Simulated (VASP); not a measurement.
Output of a VASP run:

**OSZICAR**
```
       N       E                     dE             d eps       ncg     rms          rms(c)
DAV:   1     0.408718524145E+02    0.40872E+02   -0.85830E+03  1872   0.116E+03
DAV:   2    -0.706077711686E+01   -0.47933E+02   -0.46835E+02  2027   0.249E+02
DAV:   3    -0.907123583461E+01   -0.20105E+01   -0.18785E+01  2552   0.301E+01
DAV:   4    -0.911298442631E+01   -0.41749E-01   -0.41062E-01  2153   0.447E+00
DAV:   5    -0.911420499936E+01   -0.12206E-02   -0.12194E-02  2683   0.593E-01    0.233E+01
DAV:   6    -0.907065327188E+01    0.43552E-01   -0.22589E-01  2017   0.291E+00    0.140E+01
DAV:   7    -0.907897126543E+01   -0.83180E-02   -0.57546E-02  2245   0.206E+00    0.940E-01
DAV:   8    -0.907886807977E+01    0.10319E-03   -0.38360E-03  2287   0.456E-01    0.163E-01
DAV:   9    -0.907872861178E+01    0.13947E-03   -0.11814E-03  2177   0.261E-01    0.770E-02
DAV:  10    -0.907871646720E+01    0.12145E-04   -0.58096E-05  2280   0.622E-02    0.176E-02
DAV:  11    -0.907871460410E+01    0.18631E-05   -0.12995E-05  2282   0.290E-02    0.224E-02
DAV:  12    -0.907871511319E+01   -0.50909E-06   -0.22569E-06  2197   0.109E-02    0.930E-04
DAV:  13    -0.907871510750E+01    0.56848E-08   -0.69901E-08  1551   0.240E-03
   1 F= -.90787151E+01 E0= -.90783391E+01  d E =-.112809E-02
```

**OUTCAR**
```
------------------------ aborting loop because EDIFF is reached ----------------------------------------
  FORCE on cell =-STRESS in cart. coord.  units (eV):
  Direction    XX          YY          ZZ          XY          YZ          ZX
  --------------------------------------------------------------------------------------
  Total       -0.0878776     -0.0878775      0.3049002      0.0000000     -0.0000000      0.0000000
  in kB       -2.1687919     -2.1687913      7.5248456      0.0000000     -0.0000000      0.0000000
  external PRESSURE =       1.0624208 kB  Pullay stress =       0.0000000 kB
  volume of cell :       64.92
      direct lattice vectors                 reciprocal lattice vectors
     1.821723698 -3.155317533  0.000000000     0.274465332 -0.158462657  0.000000000
     1.821723698  3.155317533  0.000000000     0.274465332  0.158462657  0.000000000
     0.000000000  0.000000000  5.646966145     0.000000000  0.000000000  0.177086240
 POSITION                                       TOTAL-FORCE (eV/Angst)
 -----------------------------------------------------------------------------------
      1.82172      1.05177      1.26174         0.000000      0.000000      0.537012
      1.82172     -1.05177      4.23522        -0.000000     -0.000000     -0.537012
 -----------------------------------------------------------------------------------
    total drift:                               -0.000000      0.000084      0.000007
  FREE ENERGIE OF THE ION-ELECTRON SYSTEM (eV)
  ---------------------------------------------------
  free  energy   TOTEN  =        -9.0787151075 eV

  energy  without entropy=       -9.0775870176  energy(sigma->0) =       -9.07833908
```
(Selected blocks of OUTCAR.)

POSCAR:
```
Tb
1
    1.8217236983    -3.1553175327    -0.0000000000
    1.8217236983     3.1553175327     0.0000000000
   -0.0000000000    -0.0000000000     5.6469661448
Tb
2
Direct
  0.3333330000   0.6666670000   0.2234370641
  0.6666670000   0.3333330000   0.7500000000
```

Task: Write an INCAR and KPOINTS that could have produced this output.

Result: This is not unique; one that fits is the input of the run itself, PBE GGA, plane waves, VASP's PBE PAW potentials (set 64).

INCAR:
```
ALGO=Normal
EDIFF=1E-7
ENCUT=480
GGA=PE
ISIF=2
ISMEAR=1
LASPH=T
LCHARG=F
LMAXMIX=6
LREAL=F
LWAVE=F
NELM=100
PREC=Accurate
SIGMA=0.1
SYSTEM=Tb
```

**KPOINTS**
```
K-points
0
G
10 10 6
0 0 0
```

POTCAR, in this order: Tb_3 (PBE.64 set). Program: vasp_std.

The 4f electrons are frozen in the core of the lanthanide potential, so 4f levels, which can set the real gap, and their magnetism are missing.

The compound is Tb in the hcp structure. This cell was strained or had an atom moved on purpose.
